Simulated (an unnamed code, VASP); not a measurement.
# Te2Mo in two plane-wave programs

Wanted: the spread between two codes on one cell, functional and k mesh. The structure shown is the start of the unnamed-code relaxation below; VASP solves that cell, so the two are compared at the walk's first step.

Method: plane waves, with VASP 6.6.1 beside it; PBEsol, in the unnamed code.

### Step 1. The structure

The cell holds 3 atoms: 1 Mo and 2 Te. Its edges and angles: a = 3.601 Å, b = 3.601 Å, c = 30.424 Å, α = 90.0°, β = 90.0°, γ = 120.0°. Vacuum lies along c.

Coordinates:

```cif
data_structure
_symmetry_space_group_name_H-M 'P 1'
_symmetry_Int_Tables_number 1
_cell_length_a 3.6011
_cell_length_b 3.6011
_cell_length_c 30.4240
_cell_angle_alpha 90.000
_cell_angle_beta 90.000
_cell_angle_gamma 120.000
_cell_volume 341.67
loop_
_atom_site_label
_atom_site_type_symbol
_atom_site_fract_x
_atom_site_fract_y
_atom_site_fract_z
_atom_site_occupancy
Mo1 Mo 0.00000 0.00000 0.32869 1
Te2 Te 0.33333 0.66667 0.38785 1
Te3 Te 0.66667 0.33333 0.26952 1
```

### Step 2. The unnamed code: relaxation, PBEsol

The unnamed code runs on its PAW soft_1 files.

The two programs are compared at the cell with which this relaxation starts, whose forces are those of its first step.

File input.yaml:

```yaml
crystal:
  lattice:
    - [3.6010829684, 0.0, 0.0]
    - [-1.8005414842, 3.1186293318, 0.0]
    - [0.0, 0.0, 30.424]
  atoms:
    - { symbol: Mo, position: [0.0, 0.0, 0.328687878] }
    - { symbol: Te, position: [0.3333333333, 0.6666666667, 0.3878514154] }
    - { symbol: Te, position: [0.6666666667, 0.3333333333, 0.2695243406] }
  periodic: [true, true, false]
kpoints:
  mp_grid: { grid: [15, 15, 1] }
hamiltonian:
  xc: pbesol
  pseudopotentials: { kind: paw, paw: { folder: soft_1 }, xc_functional: pbe }
scf:
  occupations: { method: methfessel_paxton, width: 0.2 }
output:
  forces: true
  stress: true
  eigenvalues: true
relax:
  adjacent_minimum: "off"
  f_tol: 0.001
  max_steps: 60
```

Launch:

```sh
dft run input.yaml --threads 4 --pin off --max-ram 16384MiB --backend cpu --events-out ev --progress --plain --runs-dir out
```

Numbers of over 12 decimals in the logs are rounded to 6 here.

Log:

```text
Warning: output.stress: scf.convergence.dr2_threshold = 1e-9 eV (the default of a walk held to its f_tol) is looser than the 3e-10 eV advised for a printed stress (1e-10 eV for each atom of the cell: 3). What an SCF threshold leaves in a stress goes as its square root, and in the free energy as the threshold itself, and one threshold admits the most on a small cell: [figures from the program's tests cut] Every solve  [...]
Engine: dft, aarch64-unknown-linux-gnu
Pseudopotentials: kind: paw
Pseudopotential: Mo, paw, valence charge 14, recommended cutoff 420 eV (normal), soft_1/Mo.paw
Pseudopotential: Te, paw, valence charge 16, recommended cutoff 420 eV (normal), soft_1/Te.paw
Functional definition: PBEsol
  exchange = pbesol_x
  correlation = pbesol_c
Crystal: 3 atoms, lattice volume = 341.675 Å³
Basis set: ecut = 420 eV, 6545 PW (Γ), exchange–correlation on 50×50×432 points (8 copies of the dense FFT grid, shifted against one another)
Bands: 28, of which v1, the nominal top of the filled ones, is band 23 counted from 1 (22 counted from 0)
Symmetry: 12 space group operations
Space group: P-3m1 (ITA 164), of the structure as read, at distance tolerance 7.0e-5 Å
k-points: 27 of 225
Non-local potential: Mo, projectors of the file, l = 0: 3, l = 1: 2, l = 2: 2, l = 3: 1
Non-local potential: Te, projectors of the file, l = 0: 2, l = 1: 2, l = 2: 2, l = 3: 1
PAW form: soft (Blöchl's): semilocal exchange-correlation on the pseudo side does not see the compensation charge
PAW frozen core: Mo, regenerated for the run's functional, and the local potential with it (the file was generated under x = pbe(κ = 0.804, μ = 0.219515), c = pbe(β = 0.066725))
PAW frozen core: Te, regenerated for the run's functional, and the local potential with it (the file was generated under x = pbe(κ = 0.804, μ = 0.219515), c = pbe(β = 0.066725))
PAW one-centre angular grid: Mo, 590 points (default); XC on 64 Gauss nodes
PAW one-centre angular grid: Te, 590 points (default); XC on 64 Gauss nodes
Initial density: superposition of atomic densities (neutral atoms: chi_scale 0, normalization atom)
Initial wavefunctions: pseudopotential atomic-orbital guess
Functional: x = pbesol(κ = 0.804, μ = 0.123457), c = pbesol(β = 0.046)
SCF iter   1: F=—  HF=-18701.626206 eV  |F-HF|=—  |Δ(HF+E_count)|=         —  Δρ=2.48e-2  dr2=3.02e0  ethr=3.10e-3  ⟨swp⟩=14.3  Hψ=5563  notcnv=0
preconditioner: auto → LDOS  [metal: Δε(μ)=0.069 eV  Ē_g=7.463 eV  σ=0.200 eV  W_gap=0.28  n_scr=18 (ndim 8)  ℏωp=8.5 eV  f_vac=0.740  D(μ)=1.26/eV (n_scr^D=6)  β→1.0]
SCF iter   2: F=—  HF=-18701.217431 eV  |F-HF|=—  |Δ(HF+E_count)|=   4.09e-1  S|Δr|=    0.00e0  Δρ=1.87e-2  dr2=1.69e0  ethr=3.10e-3  ⟨swp⟩=4.0  Hψ=2088  notcnv=0
SCF iter   3: F=—  HF=-18700.857574 eV  |F-HF|=—  |Δ(HF+E_count)|=   3.60e-1  S|Δr|=    0.00e0  Δρ=3.73e-3  dr2=8.57e-2  ethr=3.10e-3  ⟨swp⟩=3.9  Hψ=1915  notcnv=0
SCF iter   4: F=—  HF=-18700.848950 eV  |F-HF|=—  |Δ(HF+E_count)|=   8.62e-3  S|Δr|=    0.00e0  Δρ=9.22e-4  dr2=3.56e-3  ethr=1.86e-4  ⟨swp⟩=2.6  Hψ=1320  notcnv=0
SCF iter   5: F=—  HF=-18700.847589 eV  |F-HF|=—  |Δ(HF+E_count)|=   1.36e-3  S|Δr|=    0.00e0  Δρ=2.75e-4  dr2=5.13e-4  ethr=7.74e-6  ⟨swp⟩=3.4  Hψ=1703  notcnv=0
SCF iter   6: F=—  HF=-18700.847586 eV  |F-HF|=—  |Δ(HF+E_count)|=   3.62e-6  S|Δr|=    0.00e0  Δρ=5.21e-5  dr2=9.68e-6  ethr=1.11e-6  ⟨swp⟩=3.2  Hψ=1235  notcnv=0
SCF iter   7: F=—  HF=-18700.847682 eV  |F-HF|=—  |Δ(HF+E_count)|=   9.62e-5  S|Δr|=    0.00e0  Δρ=1.23e-5  dr2=4.00e-7  ethr=2.11e-8  ⟨swp⟩=3.9  Hψ=1776  notcnv=0
SCF iter   8: F=-18700.847683 eV  HF=-18700.847683 eV  |F-HF|=3.73e-8  |Δ(HF+E_count)|=   7.99e-7  S|Δr|=    0.00e0  Δρ=2.27e-6  dr2=1.36e-8  ethr=2.17e-10  ⟨swp⟩=15.5  Hψ=5216  notcnv=0
SCF 1 converged in 8 iterations: F = -18700.847683 eV  dr2 = 1.36e-8
  greatest PAW one-centre occupation: 0.998 electrons in one spin orbital (limit 2), on the Mo atom at site 0 (counted from 0), in its partial waves of l = 0
relax step   1: F+E_penalty+E_count = -18700.84768256 eV  Δ(F+E_penalty+E_count) = +0.000e0 eV  max|allowed force component| = 1.866e-1 eV/Å  Δτ_max = 0.0000 Å  (8 SCF iters, dr2 threshold 1.00e-7 eV, accepted)
[...]
relax step   2: F+E_penalty+E_count = -18700.83695523 eV  Δ(F+E_penalty+E_count) = +1.073e-2 eV  max|allowed force component| = 4.000e-1 eV/Å  Δτ_max = 0.0516 Å  (6 SCF iters, dr2 threshold 2.18e-6 eV, rejected (line search))
[...]
relax step   3: F+E_penalty+E_count = -18700.85081805 eV  Δ(F+E_penalty+E_count) = -3.135e-3 eV  max|allowed force component| = 6.517e-3 eV/Å  Δτ_max = 0.0162 Å  (6 SCF iters, dr2 threshold 1.00e-7 eV, accepted)
[...]
relax step   4: F+E_penalty+E_count = -18700.85082174 eV  Δ(F+E_penalty+E_count) = -3.688e-6 eV  max|allowed force component| = 2.160e-4 eV/Å  Δτ_max = 0.0006 Å  (5 SCF iters, dr2 threshold 2.65e-9 eV, accepted)
[...]
relax step   5: F+E_penalty+E_count = -18700.85082174 eV  Δ(F+E_penalty+E_count) = +1.164e-10 eV  max|allowed force component| = 1.978e-4 eV/Å  Δτ_max = 0.0000 Å  (2 SCF iters, accepted)
SCF converged after 2 iterations
Stability not checked: this state was not tested for a lower state beside it, because cold or Methfessel-Paxton smearing, or corrected tetrahedra, fill the levels in a way that the test cannot read (fill_not_monotonic; see scf.lower_state_search)
Free energy (F): -18700.850822 eV
Harris-Foulkes:  -18700.850822 eV  (|F-HF|=5.75e-10)
Internal energy: -18700.859416 eV  (E = F + TS)
E sigma→0 (E₀):  -18700.852970 eV
Entropy (-TS):   0.008594 eV (2.865 meV/atom)
Fermi energy:    -4.258145 eV
--- Per-component energies (eV) ---
  E_band       = -1364.812273
  E_kinetic    = 765.978841
  E_local      = -102818.974600  (includes V_loc(G=0)·N_el)
  E_nonlocal   = 288.873508
  E_hartree    = 50887.916564
  E_xc         = -416.959811
  E_vxc        = -421.324296  (∫ρ·V_xc dr)
  E_paw        = -12342.784168  (= ΣΔE_a)
  E_vpaw       = -955.197373  (= ΣTr[D̂ρ^β])
  E_aug_tail   = 0.000212  (compensation charges beyond the density's cutoff)
  E_ewald      = 44934.131116
  E_core_change = 0.958922  (= ΣΔE_core)
  E_smearing   = 0.008594  (= −TS)
  E_closure    = -0.000000  (closes the sum)
  Σ components = -18700.850822   (vs F -18700.850822, Δ=0.00e0)
--- Forces (eV/Å), atoms counted from 1 ---
  atom   1  Mo     0.00000000     0.00000000     0.00000000
  atom   2  Te     0.00000000     0.00000000     0.00019780
  atom   3  Te    -0.00000000     0.00000000    -0.00019780
  max |Σ_I F_I| component: 0.00e0 eV/Å
--- 2D stress c σ (N/m, compression-positive) ---
       -3.564395       0.000000       0.000000
        0.000000      -3.564395       0.000000
        0.000000       0.000000       0.000000
  P = ½ c Tr σ = -3.5644 N/m
--- Band table (eV; the first three rows and the last of 27) ---
  k-point 0: bands = [... 19 lower, -6.7252, -5.3170, -5.2370, -5.2370, -3.3627, -3.3627, -0.9288, -0.9288, ... 1 higher]
  k-point 1: bands = [... 19 lower, -6.4711, -5.4279, -5.3308, -5.2959, -3.5537, -3.3120, -1.3569 (-1.3569°), -1.0288, ... 1 higher]
  k-point 2: bands = [... 19 lower, -6.3247, -5.8862, -5.5325, -5.3245, -3.8139, -3.2430, -2.0918, -1.2337, ... 1 higher]
  k-point 26: bands = [... 19 lower, -7.8250, -7.3990, -7.3990, -4.0970, -4.0970, -4.0711, -2.0829, -2.0829, ... 1 higher]
  ° read free of the cell's end (the report's vacuum.weakly_bound_levels)
--- Relaxed structure (5 steps of the walk, 4 accepted, 0 SCFs on fresh bases) ---
  F+E_penalty+E_count = -18700.85082174 eV   max|allowed force component| = 1.978e-4 eV/Å
  cell:  # Å, volume = 341.6750 Å³
    - [3.601083, 0.0, 0.0]
    - [-1.800541, 3.118629, 0.0]
    - [0.0, 0.0, 30.424]
  atoms:
    - { symbol: Mo, position: [0, 0, 0.328687878] }
    - { symbol: Te, position: [0.333333, 0.666667, 0.387300] }
    - { symbol: Te, position: [0.666667, 0.333333, 0.270075] }
```

The job ended after 21 s (4 threads of Arm Neoverse V1, shared host; peak memory 0.81 GiB).

The column dr2 measures how far the density is from self-consistency, as an energy; F and HF (Harris–Foulkes) agree once it is small.

### Step 3. VASP: single point, PBEsol, start cell, pair 1

The same cell, functional, mesh and smearing now go to VASP, with its own data sets.

Lines of VASP's logs that name or quote its potential files are left out.

File INCAR:

```
SYSTEM = Te2Mo
PREC = Accurate
ENCUT = 400
EDIFF = 1E-06
NELM = 120
ISMEAR = 1
SIGMA = 0.2
LREAL = .FALSE.
ALGO = Normal
GGA = PS
NBANDS = 19
LASPH = .TRUE.
LORBIT = 11
LWAVE = .FALSE.
LCHARG = .FALSE.
ISIF = 2
LDIPOL = .TRUE.
IDIPOL = 3
DIPOL = 0.5 0.5 0.329
LVHAR = .TRUE.
GGA_COMPAT = .FALSE.
NELMDL = -8
KPAR = 2
```

File POSCAR:

```
Te2Mo
1.0
    3.6010829684      0.0000000000      0.0000000000
   -1.8005414842      3.1186293318      0.0000000000
    0.0000000000      0.0000000000     30.4240000000
Mo Te
1 2
Direct
    0.0000000000      0.0000000000      0.3286878780
    0.3333333333      0.6666666667      0.3878514002
    0.6666666667      0.3333333333      0.2695243558
```

File KPOINTS:

```
Automatic mesh
0
Gamma
15 15 1
0 0 0
```

PAW data sets: Mo_sv and Te (PBE family, release 64).

Launch:

```sh
mpirun -np 2 vasp_std
```

Log:

```text
[banner, memory and clock lines left out]
running    2 mpi-ranks, on    1 nodes
 distrk:  each k-point on    1 cores,    2 groups
 distr:  one band on    1 cores,    1 groups

 POSCAR found type information on POSCAR MoTe
 POSCAR found :  2 types and       3 ions
|                                                                             |
|               ----> ADVICE to this user running VASP <----                  |
|                                                                             |
|     You enforced a specific xc type in the INCAR file but a different       |
|     [... a line on the potential file left out ...]
|     I HOPE YOU KNOW WHAT YOU ARE DOING!                                     |
|                                                                             |

 LDA part: xc-table for (Slater+PW92), standard interpolation
 POSCAR, INCAR and KPOINTS ok, starting setup
 FFT: planning ... GRIDC
 FFT: planning ... GRID_SOFT
 FFT: planning ... GRID
 WAVECAR not read
 entering main loop
       N       E                     dE             d eps       ncg     rms          rms(c)
DAV:   1     0.114654900728E+03    0.11465E+03   -0.10944E+04  1458   0.803E+02
DAV:   2    -0.950920428733E+01   -0.12416E+03   -0.12156E+03  1473   0.174E+02
DAV:   3    -0.195628001366E+02   -0.10054E+02   -0.99623E+01  1466   0.431E+01
DAV:   4    -0.197766251803E+02   -0.21383E+00   -0.21287E+00  1496   0.649E+00
DAV:   5    -0.197794670075E+02   -0.28418E-02   -0.28397E-02  1421   0.794E-01
DAV:   6    -0.197795560396E+02   -0.89032E-04   -0.89026E-04  1542   0.106E-01
DAV:   7    -0.197795569586E+02   -0.91892E-06   -0.91863E-06  1405   0.110E-02
DAV:   8    -0.197795569774E+02   -0.18865E-07   -0.18715E-07  1119   0.146E-03    0.145E+01
DAV:   9    -0.193721668457E+02    0.40739E+00   -0.69009E+00  1037   0.138E+01    0.642E+00
DAV:  10    -0.193668546576E+02    0.53122E-02   -0.77173E+00  1099   0.125E+01    0.495E+00
DAV:  11    -0.189820517859E+02    0.38480E+00   -0.18870E+00  1059   0.660E+00    0.132E+00
DAV:  12    -0.189847753304E+02   -0.27235E-02   -0.15556E-01  1288   0.201E+00    0.821E-01
DAV:  13    -0.189774207663E+02    0.73546E-02   -0.40837E-02  1135   0.110E+00    0.196E-01
DAV:  14    -0.189774038803E+02    0.16886E-04   -0.11431E-03  1273   0.198E-01    0.830E-02
[...]
DAV:  20    -0.189779267550E+02   -0.63644E-04   -0.54195E-06  1180   0.835E-03    0.411E-03
DAV:  21    -0.189779514886E+02   -0.24734E-04   -0.78164E-07   981   0.358E-03    0.171E-03
DAV:  22    -0.189779656780E+02   -0.14189E-04   -0.53771E-07   989   0.232E-03    0.202E-03
DAV:  23    -0.189779736121E+02   -0.79341E-05   -0.13104E-07   885   0.116E-03    0.900E-04
DAV:  24    -0.189779764723E+02   -0.28602E-05   -0.94459E-08   903   0.955E-04    0.609E-04
DAV:  25    -0.189779788247E+02   -0.23525E-05   -0.46019E-08   774   0.956E-04    0.535E-04
DAV:  26    -0.189779798952E+02   -0.10705E-05   -0.13851E-08   775   0.415E-04    0.338E-04
DAV:  27    -0.189779800755E+02   -0.18027E-06   -0.30633E-10   645   0.159E-04
   1 F= -.18977980E+02 E0= -.18980446E+02  d E =0.739927E-02
```

From OUTCAR (step 3):

```text
ion  position               nearest neighbor table
   1  0.000  0.000  0.329-   3 2.75   2 2.75   3 2.75   2 2.75   3 2.75   2 2.75
   2  0.333  0.667  0.388-   1 2.75   1 2.75   1 2.75
   3  0.667  0.333  0.270-   1 2.75   1 2.75   1 2.75

  LATTYP: Found a hexagonal cell.
 ALAT       =     3.6010829684
 C/A-ratio  =     8.4485695739

 Subroutine GETGRP returns: Found 12 space group operations
 (whereof  6 operations were pure point group operations)

The static configuration has the point symmetry C_3v.
 The point group associated with its full space group is D_3d.

 Found     27 irreducible k-points:

   k-points           NKPTS =     27   k-points in BZ     NKDIM =     27   number of bands    NBANDS=     19

   dimension x,y,z NGX =    24 NGY =   24 NGZ =  200
   dimension x,y,z NGXF=    48 NGYF=   48 NGZF=  400

   ENCUT  =  400.0 eV  29.40 Ry    5.42 a.u.   5.87  5.87 49.61*2*pi/ulx,y,z

   NELECT =      26.0000    total number of electrons

 k-points in reciprocal lattice and weights: Automatic mesh
   0.00000000  0.00000000  0.00000000       0.004
   0.06666667  0.00000000  0.00000000       0.027
   0.13333333 -0.00000000  0.00000000       0.027
   0.20000000 -0.00000000  0.00000000       0.027
   0.26666667 -0.00000000  0.00000000       0.027
   0.33333333  0.00000000  0.00000000       0.027
   0.40000000  0.00000000  0.00000000       0.027
   0.46666667  0.00000000  0.00000000       0.027
   0.06666667  0.06666667  0.00000000       0.027
[...]
0.33333333  0.26666667  0.00000000       0.053
   0.33333333  0.33333333  0.00000000       0.009

 dipolmoment           0.000000      0.000000      0.000003 electrons x Angstroem

 average (electrostatic) potential at core
       1 -83.4396       2 -96.0565       3 -96.0565

 E-fermi :  -1.4467

 k-point     1 :       0.0000    0.0000    0.0000
  band No.  band energies     occupation
    ...
      9      -4.2415      2.00000
     10      -3.9287      2.00000
     11      -2.5202      2.00000
     12      -2.3909      2.00000
     13      -2.3909      2.00000
     14      -0.5168     -0.00000
     15      -0.5168     -0.00000
     16       1.8565     -0.00000
     17       1.8565     -0.00000
     18       2.1773     -0.00000
    ...

 k-point     2 :       0.0667    0.0000    0.0000
  band No.  band energies     occupation
    ...
      9      -4.2171      2.00000
     10      -3.6558      2.00000
     11      -2.6034      2.00000
     12      -2.4828      2.00000
     13      -2.4722      2.00000
     14      -0.7168     -0.00000
     15      -0.4692     -0.00000
     16       1.4324     -0.00000
     17       1.7579     -0.00000
     18       2.2770     -0.00000
    ...

 k-point     3 :       0.1333   -0.0000    0.0000
  band No.  band energies     occupation
    ...
      9      -4.1618      2.00000
     10      -3.4990      2.00000
     11      -3.0541      2.00000
     12      -2.6803      2.00000
     13      -2.5097      2.00000
     14      -0.9934     -0.00617
     15      -0.4070     -0.00000
     16       0.7001     -0.00000
     17       1.5558     -0.00000
     18       2.5107     -0.00000
    ...

  Total       -2.8780137     -2.8780137     -0.6796373     -0.0000000      0.0000000      0.0000000
  in kB      -13.4955391    -13.4955391     -3.1869453     -0.0000000      0.0000000      0.0000000
  external PRESSURE =     -10.0593412 kB  Pullay stress =       0.0000000 kB

  energy-cutoff  :      400.00
  volume of cell :      341.67
      direct lattice vectors                 reciprocal lattice vectors
     3.601082968  0.000000000  0.000000000     0.277694241  0.160326845  0.000000000
    -1.800541484  3.118629332  0.000000000     0.000000000  0.320653689  0.000000000
     0.000000000  0.000000000 30.424000000     0.000000000  0.000000000  0.032868788

 POSITION                                       TOTAL-FORCE (eV/Angst)
 -----------------------------------------------------------------------------------
      0.00000      0.00000     10.00000        -0.000000     -0.000000      0.000000
     -0.00000      2.07909     11.79999         0.000000     -0.000000     -0.160775
      1.80054      1.03954      8.20001        -0.000000      0.000000      0.160775
 -----------------------------------------------------------------------------------
    total drift:                                0.000000      0.000000      0.000046

  FREE ENERGIE OF THE ION-ELECTRON SYSTEM (eV)
  ---------------------------------------------------
  free  energy   TOTEN  =       -18.9779800755 eV

  energy  without entropy=      -18.9853793470  energy(sigma->0) =      -18.98044650

 vacuum level on the upper side and lower side of the slab         2.825         2.825

 total charge
# of ion       s       p       d       tot
------------------------------------------
    1        2.254   6.138   3.918  12.310
    2        1.385   1.948   0.057   3.390
    3        1.385   1.948   0.057   3.390
--------------------------------------------------
tot          5.025  10.033   4.032  19.090

[... 3 further parts left out ...]
```

This run has no spin polarisation, so a moment on Mo, if there is one, isn't seen. The PAW data sets were made with PBE, which is usual practice but a small mismatch for other functionals.

### Step 4. Side by side

Known differences besides the potentials themselves: the unnamed code cuts the interaction across the vacuum, VASP repeats the sheet with a dipole correction (LDIPOL); the data sets hold 46 valence electrons in the unnamed code (on its PAW soft_1 files) and 26 in VASP; the cutoff is 420 eV in the unnamed code and 400 eV in VASP; the unnamed code makes its cores anew for this functional, VASP keeps those of its PBE data sets. Total energies have different zeros and are not compared.

Forces (eV/Å; atoms numbered as in POSCAR):

| atom | unnamed code x, y, z | VASP x, y, z |
| --- | --- | --- |
| Mo1 | 0.000, 0.000, 0.000 | 0.000, 0.000, 0.000 |
| Te2 | 0.000, 0.000, -0.187 | 0.000, 0.000, -0.161 |
| Te3 | 0.000, 0.000, 0.187 | 0.000, 0.000, 0.161 |

The forces differ by 12 meV/Å r.m.s., which is 16.1 % of the r.m.s. force of 0.076 eV/Å (both taken over all components). Where the cell holds vacuum, a pressure given here is an average over it and none of the material.

### Step 5. Other set-ups

Further runs change the set-up of one program: the unnamed code's method, potentials or start, or VASP's data sets, cutoff or form of LDA. The table gives that difference for each run.

| run | r.m.s. force difference (meV/Å) |
| --- | --- |
| as above | 12 |
| VASP with the data sets Mo and Te_sv_GW and a cutoff of 520 eV | 21 |

(Part 1 of 2 ends here.)

[Lines on the potential files, build, host, timing and source positions are cut from VASP's logs without a mark.]

[Logs are printed without paths, hosts, clocks, repeated set-up lines and the standing remarks that a program may print on its own settings, such as how far it seeks lower states.]

[Hosts, paths, dates, database ids (printed as entryN), source tags and the programs' standing remarks are cut or masked in the printed files.]

[VASP runs that did not converge can be left out without a line of their own.]
